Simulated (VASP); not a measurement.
## VASP 6.6.1, PBE0 single-point calculation, LaAs (zincblende)

INCAR, step 1 (PBE orbitals to start from)

```
GGA = PE
ISMEAR = 0
ENCUT = 520
NBANDS = 15
LREAL = .FALSE.
LASPH = .TRUE.
SIGMA = 0.01
PREC = Accurate
LCHARG = .FALSE.
NELM = 120
EDIFF = 1E-5
LWAVE = .TRUE.
```

INCAR, step 2

```
EDIFF = 1E-7
ISMEAR = 0
SIGMA = 0.01
ISIF = 2
IBRION = -1
LWAVE = .FALSE.
ENCUT = 520
ALGO = Normal
NSW = 0
HFRCUT = -1
LHFCALC = .TRUE.
AEXX = 0.25
PRECFOCK = Fast
GGA = PE
NELM = 120
PREC = Accurate
LASPH = .TRUE.
ISTART = 1
LREAL = .FALSE.
NBANDS = 15
LCHARG = .FALSE.
```

KPOINTS

```
KPOINTS created by Atomic Simulation Environment
0
Gamma
4 4 4
0 0 0
```

KPOINTS_OPT

```
special points
6
Reciprocal
0.0000000000 0.0000000000 0.0000000000 1
0.5000000000 0.0000000000 0.5000000000 1
0.5000000000 0.2500000000 0.7500000000 1
0.3750000000 0.3750000000 0.7500000000 1
0.5000000000 0.5000000000 0.5000000000 1
0.6250000000 0.2500000000 0.6250000000 1
```

POSCAR

```
La As
 1.0000000000000000
    -0.0000000000000000    3.4001315533467720    3.4001315533467720
     3.4001315533467720    0.0000000000000000    3.4001315533467720
     3.4001315533467720    3.4001315533467720    0.0000000000000000
 La  As
   1   1
Cartesian
  0.0000000000000000  0.0000000000000000 -0.0000000000000000
  1.7000657766733860  1.7000657766733860  1.7000657766733860
```

VASP ran with the recommended PBE PAW datasets (16 valence electrons in the cell).

Command

```
mpirun -np 1 vasp_std
```

From OUTCAR

```
k-points           NKPTS =      8   k-points in BZ     NKDIM =     64   number of bands    NBANDS=     15

   NELECT =      16.0000    total number of electrons

   dimension x,y,z NGX =    36 NGY =   36 NGZ =   36
   dimension x,y,z NGXF=    72 NGYF=   72 NGZF=   72

  energy-cutoff  :      520.00
  volume of cell :       78.62
      direct lattice vectors                 reciprocal lattice vectors
     0.000000000  3.400131553  3.400131553    -0.147053134  0.147053134  0.147053134
     3.400131553  0.000000000  3.400131553     0.147053134 -0.147053134  0.147053134
     3.400131553  3.400131553  0.000000000     0.147053134  0.147053134 -0.147053134

 k-points in reciprocal lattice and weights: KPOINTS created by Atomic Simulation Env
   0.00000000  0.00000000  0.00000000       0.016
   0.25000000  0.00000000  0.00000000       0.125
   0.50000000  0.00000000  0.00000000       0.062
   0.25000000  0.25000000  0.00000000       0.094
   0.50000000  0.25000000  0.00000000       0.375
  -0.25000000  0.25000000  0.00000000       0.188
   0.50000000  0.50000000  0.00000000       0.047
  -0.25000000  0.50000000  0.25000000       0.094

 E-fermi :   2.5506

 k-point     1 :       0.0000    0.0000    0.0000
  band No.  band energies     occupation
      1     -32.1755      2.00000
      2     -14.6843      2.00000
      3     -14.6843      2.00000
      4     -14.6843      2.00000
      5      -7.5176      2.00000
      6       1.1762      2.00000
      7       1.1762      2.00000
      8       1.1762      2.00000
      9       5.5927      0.00000
     10       6.9181      0.00000
     11       6.9181      0.00000
     12       8.0756      0.00000
     13       8.0756      0.00000
     14       8.0756      0.00000
     15       8.4863      0.00000

 k-point     2 :       0.2500    0.0000    0.0000
  band No.  band energies     occupation
      1     -32.1713      2.00000
      2     -14.8459      2.00000
      3     -14.7029      2.00000
      4     -14.7029      2.00000
      5      -7.2165      2.00000
      6       0.9295      2.00000
      7       1.4151      2.00000
      8       1.4151      2.00000
      9       6.6728      0.00000
     10       6.6728      0.00000
     11       6.7717      0.00000
     12       8.0142      0.00000
     13       8.3472      0.00000
     14       8.3472      0.00000
     15       8.4909      0.00000

 k-point     3 :       0.5000    0.0000    0.0000
  band No.  band energies     occupation
      1     -32.1631      2.00000
      2     -14.9960      2.00000
      3     -14.7230      2.00000
      4     -14.7230      2.00000
      5      -6.9526      2.00000
      6       1.1308      2.00000
      7       1.6130      2.00000
      8       1.6130      2.00000
      9       6.8282      0.00000
     10       7.2505      0.00000
     11       7.2505      0.00000
     12       7.5012      0.00000
     13       7.8943      0.00000
     14       7.8943      0.00000
     15       8.4953      0.00000

 k-point     4 :       0.2500    0.2500    0.0000
  band No.  band energies     occupation
      1     -32.1694      2.00000
      2     -14.8562      2.00000
      3     -14.7297      2.00000
      4     -14.7297      2.00000
      5      -7.1143      2.00000
      6       0.5941      2.00000
      7       1.7044      2.00000
      8       1.7044      2.00000
      9       5.6488      0.00000
     10       7.2797      0.00000
     11       7.3271      0.00000
     12       8.2749      0.00000
     13       8.2749      0.00000
     14       8.3613      0.00000
     15       8.4212      0.00000

 k-point     5 :       0.5000    0.2500    0.0000
  band No.  band energies     occupation
      1     -32.1621      2.00000
      2     -14.9703      2.00000
      3     -14.7853      2.00000
      4     -14.7493      2.00000
      5      -6.8454      2.00000
      6       0.8569      2.00000
      7       1.8504      2.00000
      8       2.0007      2.00000
      9       5.6299      0.00000
     10       6.9692      0.00000
     11       7.3692      0.00000
     12       8.0164      0.00000
     13       8.1493      0.00000
     14       8.3668      0.00000
     15       8.4380      0.00000

 k-point     6 :      -0.2500    0.2500    0.0000
  band No.  band energies     occupation
      1     -32.1647      2.00000
      2     -14.9337      2.00000
      3     -14.7876      2.00000
      4     -14.7218      2.00000
      5      -6.9345      2.00000
      6       1.1591      2.00000
      7       1.4488      2.00000
      8       1.7199      2.00000
      9       6.3754      0.00000
     10       6.4229      0.00000
     11       7.2533      0.00000
     12       8.1060      0.00000
     13       8.2846      0.00000
     14       8.3747      0.00000
     15       8.4723      0.00000

 k-point     7 :       0.5000    0.5000    0.0000
  band No.  band energies     occupation
      1     -32.1584      2.00000
      2     -15.0093      2.00000
      3     -14.7775      2.00000
      4     -14.7775      2.00000
      5      -6.7601      2.00000
      6       0.4078      2.00000
      7       2.4533      2.00000
      8       2.4533      2.00000
      9       5.2587      0.00000
     10       7.0575      0.00000
     11       7.7945      0.00000
     12       7.7945      0.00000
     13       8.1175      0.00000
     14       8.4468      0.00000
     15       8.4783      0.00000

 k-point     8 :      -0.2500    0.5000    0.2500
  band No.  band energies     occupation
      1     -32.1608      2.00000
      2     -14.9733      2.00000
      3     -14.8140      2.00000
      4     -14.7806      2.00000
      5      -6.7517      2.00000
      6       1.1919      2.00000
      7       1.4513      2.00000
      8       2.4837      2.00000
      9       5.1423      0.00000
     10       6.5674      0.00000
     11       7.7548      0.00000
     12       7.8322      0.00000
     13       8.3139      0.00000
     14       8.4085      0.00000
     15       8.4427      0.00000

  Total       -0.1135225     -0.1135225     -0.1135225     -0.0000000     -0.0000000      0.0000000
  in kB       -2.3135306     -2.3135306     -2.3135306     -0.0000000     -0.0000000      0.0000000
  external PRESSURE =      -2.3135306 kB  Pullay stress =       0.0000000 kB

 POSITION                                       TOTAL-FORCE (eV/Angst)
 -----------------------------------------------------------------------------------
      0.00000      0.00000      0.00000        -0.000000     -0.000000     -0.000000
      1.70007      1.70007      1.70007         0.000000      0.000000      0.000000
 -----------------------------------------------------------------------------------
    total drift:                               -0.000004     -0.000003     -0.000003

  FREE ENERGIE OF THE ION-ELECTRON SYSTEM (eV)
  ---------------------------------------------------
  free  energy   TOTEN  =       -14.1290270070 eV

  energy  without entropy=      -14.1290270070  energy(sigma->0) =      -14.12902701
```

```yaml
gap_between_bands_v_and_c: 2.66 eV
least_direct_gap: 2.66 eV
pressure: -0.2 GPa
```

Band v is the last that the valence electrons fill when counted band by band, and c is the next.

The run (its last step) took about 7.6 min on one core of a shared host (Intel Xeon Platinum 8488C) and held 0.23 GiB at most.
